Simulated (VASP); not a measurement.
# SbAs in VASP: further runs, part 2 of 2

VASP 6.6.1. The steps go on from the part before.

## Step 4: Single point, PBE+D3(BJ)

This run uses another cell than the first one, of 76.22 Å³/atom, 0.465 times its volume.

File INCAR:

```
  PREC = Accurate
  ENCUT = 520
  EDIFF = 1E-6
  ISMEAR = 0
  SIGMA = 0.1
  LREAL = False
  LASPH = True
  NELM = 60
  ALGO = Normal
  ISIF = 2
  LWAVE = False
  LCHARG = False
  LDIPOL = True
  IDIPOL = 3
  DIPOL = 0.5 0.5 0.500
  GGA = PE
  IVDW = 12
  NBANDS = 18
```

File KPOINTS:

```
regular mesh
0
Gamma
  6 6 1
```

File POSCAR:

```
SbAs
1.0
    4.4225742300      0.0000000000      0.0000000000
   -2.2112871100      3.8300617800      0.0000000000
    0.0000000000      0.0000000000     18.0000000000
Sb As
2 2
Direct
    0.0000000000      0.0000000000      0.3950000000
    0.6666666700      0.3333333300      0.6050000000
    0.3333333300      0.6666666700      0.3950000000
    0.3333333300      0.6666666700      0.6050000000
```

Potentials or basis: VASP PAW PBE potentials, release 64 (Sb, As).

On the command line:

```
cat potpaw_PBE.64/Sb/POTCAR potpaw_PBE.64/As/POTCAR > POTCAR
mpirun -np 1 vasp_std > vasp.out
```

OUTCAR:

```text
PREC = Accurate
   ENCUT = 520
   EDIFF = 1E-6
   ISMEAR = 0
   LREAL = False
   LASPH = True
   NELM = 60
   ISIF = 2
   GGA = PE
   IVDW = 12
 IVDW          = 12

 ion  position               nearest neighbor table
   1  0.000  0.000  0.395-   3 2.55   3 2.55   3 2.55
   2  0.667  0.333  0.605-   4 2.55   4 2.55   4 2.55
   3  0.333  0.667  0.395-   1 2.55   1 2.55   1 2.55
   4  0.333  0.667  0.605-   2 2.55   2 2.55   2 2.55

  LATTYP: Found a hexagonal cell.
 ALAT       =     4.4225742300
 C/A-ratio  =     4.0700277856

  Lattice vectors:

 A1 = (   4.4225742300,   0.0000000000,   0.0000000000)
 A2 = (  -2.2112871100,   3.8300617800,   0.0000000000)
 A3 = (   0.0000000000,   0.0000000000,  18.0000000000)

Analysis of symmetry for initial positions (statically):
=====================================================================
 Subroutine PRICEL returns:
 Original cell was already a primitive cell.

 Routine SETGRP: Setting up the symmetry group for a
 hexagonal supercell.

 Subroutine GETGRP returns: Found 12 space group operations
 (whereof  6 operations were pure point group operations)
 out of a pool of 24 trial point group operations.

The static configuration has the point symmetry C_3v.
 The point group associated with its full space group is D_3d.

Analysis of symmetry for dynamics (positions and initial velocities):
=====================================================================
 Subroutine PRICEL returns:
 Original cell was already a primitive cell.

 Routine SETGRP: Setting up the symmetry group for a
 hexagonal supercell.

 Subroutine GETGRP returns: Found 12 space group operations
 (whereof  6 operations were pure point group operations)
 out of a pool of 24 trial point group operations.

The dynamic configuration has the point symmetry C_3v.
 The point group associated with its full space group is D_3d.

 Subroutine INISYM returns: Found 12 space group operations
 (whereof  6 operations are pure point group operations),
 and found     1 'primitive' translations

----------------------------------------------------------------------------------------

                                     Primitive cell

  volume of cell :     304.8972

  direct lattice vectors                    reciprocal lattice vectors
     4.422574230  0.000000000  0.000000000     0.226112655  0.130546197  0.000000000
    -2.211287110  3.830061780  0.000000000     0.000000000  0.261092394  0.000000000
     0.000000000  0.000000000 18.000000000     0.000000000  0.000000000  0.055555556

  length of vectors
     4.422574230  4.422574355 18.000000000     0.261092402  0.261092394  0.055555556

  position of ions in fractional coordinates (direct lattice)
     0.000000000  0.000000000  0.395000000
     0.666666670  0.333333330  0.605000000
     0.333333330  0.666666670  0.395000000
     0.333333330  0.666666670  0.605000000

  ion indices of the primitive-cell ions
   primitive index   ion index
                 1           1
                 2           2
                 3           3
                 4           4

----------------------------------------------------------------------------------------

 KPOINTS: regular mesh

Automatic generation of k-mesh.
 Grid dimensions read from file:
 generate k-points for:    6    6    1

 Generating k-lattice:
[... 27 lines left out ...]
   number of dos      NEDOS =    301   number of ions     NIONS =      4
   total plane-waves  NPLWV = 181440
   dimension x,y,z NGX =    36 NGY =   36 NGZ =  140
   dimension x,y,z NGXF=    72 NGYF=   72 NGZF=  280
   ions per type =               2   2
   NGX,Y,Z   is equivalent  to a cutoff of  13.53, 13.53, 12.93 a.u.
   NGXF,Y,Z  is equivalent  to a cutoff of  27.07, 27.07, 25.86 a.u.
 SYSTEM =  unknown system
   PREC   = accura    normal or accurate (medium, high low for compatibility)
   ISTART =      0    job   : 0-new  1-cont  2-samecut
   ICHARG =      2    charge: 1-file 2-atom 10-const
   ISPIN  =      1    spin polarized calculation?
   LNONCOLLINEAR =      F non collinear calculations
   LSORBIT =      F    spin-orbit coupling
   LASPH  =      T    aspherical Exc in radial PAW
   ENCUT  =  520.0 eV  38.22 Ry    6.18 a.u.   8.22  8.22 33.47*2*pi/ulx,y,z
   NELM   =     60;   NELMIN=  2; NELMDL= -5     # of ELM steps
   EDIFF  = 0.1E-05   stopping-criterion for ELM
   LREAL  =      F    real-space projection
   EDIFFG = 0.1E-04   stopping-criterion for IOM
   NSW    =      0    number of steps for IOM
   IBRION =     -1    ionic relax: 0-MD 1-quasi-New 2-CG
   NFREE  =      0    steps in history (QN), initial steepest desc. (CG)
   ISIF   =      2    stress and relaxation
   ISYM   =      2    0-nonsym 1-usesym 2-fastsym
   POTIM  = 0.5000    time-step for ionic-motion
   TEBEG  =    0.0;   TEEND  =   0.0 temperature during run
   PSTRESS=    0.0 pullay stress
   NELECT =      20.0000    total number of electrons
   NUPDOWN=      -1.0000    fix difference up-down
   EMIN   =  10.00;   EMAX   =-10.00  energy-range for DOS
   EFERMI =   0.00;   METHOD = LEGACY
   ISMEAR =     0;   SIGMA  =   0.10  broadening in eV -4-tet -1-fermi 0-gaus
   EFERMI_NEDOS =   21; number of points for ismear=-14 and -15
   IALGO  =     38    algorithm
   IMIX   =      4    mixing-type and parameters
     AMIX     =   0.40;   BMIX     =  1.00
     AMIX_MAG =   1.60;   BMIX_MAG =  1.00
  volume/ion in A,a.u.               =      76.22       514.39
  Fermi-wavevector in a.u.,A,eV,Ry     =   0.660238  1.247668  5.930969  0.435914
  Thomas-Fermi vector in A             =   1.732623
   LORBIT       =      0    0 simple, 1 ext, 2 COOP (PROOUT), +10 PAW based schemes
   GGA     = PE    functional components
   LHFCALC =     F    Hartree Fock is set to
   AEXX    =    0.0000 exact exchange contribution
   IVDW    =    12    specifies the selected vdW correction
   LEPSILON=     F    determine dielectric tensor
   LRPA    =     F    only Hartree local field effects (RPA)
 non-spin polarized calculation
 Gauss-broadening in eV      SIGMA  =   0.10
  energy-cutoff  :      520.00
  volume of cell :      304.90
 maximum number of plane-waves:      8257
 NGX is ok and might be reduce to    36
   NGX = 17   NGY = 17   NGZ = 67

 dipolmoment           0.000000      0.000000      0.000000 electrons x Angstroem

 number of electron      20.0000000 magnetization

 dipolmoment           0.000000      0.000000     -0.000000 electrons x Angstroem

 Free energy of the ion-electron system (eV)
  ---------------------------------------------------
  ext. energy  EPLUGINS =         0.00000000
  ---------------------------------------------------
  free energy    TOTEN  =       -14.66652111 eV

  energy without entropy =      -14.64986483  energy(sigma->0) =      -14.65819297

 E-fermi :  -0.9227     XC(G=0):  -4.1666

 val. band max:       -0.9805133797   @ k =   0.3333   0.1667   0.0000
 cond. band min:      -0.6993554732   @ k =   0.3333   0.1667   0.0000
 fundamental gap:      0.2811579065
 Fermi energy:        -0.9227495808

 k-point     1 :       0.0000    0.0000    0.0000
  band No.  band energies     occupation
      1     -14.0322      2.00000
      2     -13.8131      2.00000
      3      -5.8023      2.00000
      4      -5.6371      2.00000
      5      -4.8473      2.00000
      6      -4.1059      2.00000
[... 124 lines left out ...]
      5      -6.2004      2.00000
      6      -6.2004      2.00000
[... 10 lines left out ...]
     17       4.1855      0.00000
     18       4.1855      0.00000

------------------------ aborting loop because EDIFF is reached ----------------------------------------

 vacuum level on the upper side and lower side of the slab       (xc-potential included)        -0.143        -0.143

 Edisp (eV)   -1.00981

 E8    (eV) :    -0.4679

  FORCE on cell =-STRESS in cart. coord.  units (eV):
  Direction    XX          YY          ZZ          XY          YZ          ZX
  --------------------------------------------------------------------------------------
  -------------------------------------------------------------------------------------
  Total       8.83851     8.83851    -1.20902     0.00000     0.00000    -0.00000
  in kB      46.44472    46.44473    -6.35316     0.00000     0.00000    -0.00000
  external pressure =       28.85 kB  Pullay stress =        0.00 kB

 VOLUME and BASIS-vectors are now :
 -----------------------------------------------------------------------------
  energy-cutoff  :      520.00
  volume of cell :      304.90
      direct lattice vectors                 reciprocal lattice vectors
     4.422574230  0.000000000  0.000000000     0.226112655  0.130546197  0.000000000
    -2.211287110  3.830061780  0.000000000     0.000000000  0.261092394  0.000000000
     0.000000000  0.000000000 18.000000000     0.000000000  0.000000000  0.055555556

 POSITION                                       TOTAL-FORCE (eV/Angst)
 -----------------------------------------------------------------------------------
      0.00000      0.00000      7.11000        -0.000000      0.000000      0.284948
      2.21129      1.27669     10.89000         0.000000     -0.000000     -0.284948
     -0.00000      2.55337      7.11000         0.000000      0.000000      0.029442
     -0.00000      2.55337     10.89000         0.000000      0.000000     -0.029442
 -----------------------------------------------------------------------------------
    total drift:                                0.000006     -0.000003     -0.000000

  FREE ENERGIE OF THE ION-ELECTRON SYSTEM (eV)
  ---------------------------------------------------
  free  energy   TOTEN  =       -15.6763335997 eV

  energy  without entropy=      -15.6596773216  energy(sigma->0) =      -15.66800546

 vacuum level on the upper side and lower side of the slab         3.557         3.557
```

It took 41 s on 1 thread of Intel Xeon 6975P-C (Granite Rapids), shared host; peak memory 0.43 GiB.

What came out:

| Property | Result |
| --- | --- |
| Free energy | -15.6763 eV |
| Largest force | 0.285 eV/Å |
| Band gap on the k mesh | none (metal or under the smearing width) |
| Dispersion energy per atom | -0.252 eV |

Forces on the atoms (eV/Å):
```
Sb   0.000  0.000  0.285
Sb   0.000  0.000 -0.285
As   0.000  0.000  0.029
As   0.000  0.000 -0.029
```

## Step 5: Overview

```tsv
cell	k mesh	gap on the mesh (eV)	largest force (eV/Å)
P-3m1, 163.84 Å³/atom	12 × 12 × 1	none	0.03
P-3m1, 163.55 Å³/atom	12 × 12 × 1	none	0.09
P-3m1, 76.22 Å³/atom	6 × 6 × 1	none	0.28
```

Alike in all rows: task single point; level PBE+D3(BJ); potentials or basis VASP PAW PBE potentials, release 64 (Sb, As); no spin polarisation; cutoff (eV) 520; smearing gaussian 0.1 eV.

Every run on the cell as given and a fine mesh finds a metal.

Total energies depend on the potentials used, so only differences within one code and one set of settings carry meaning.
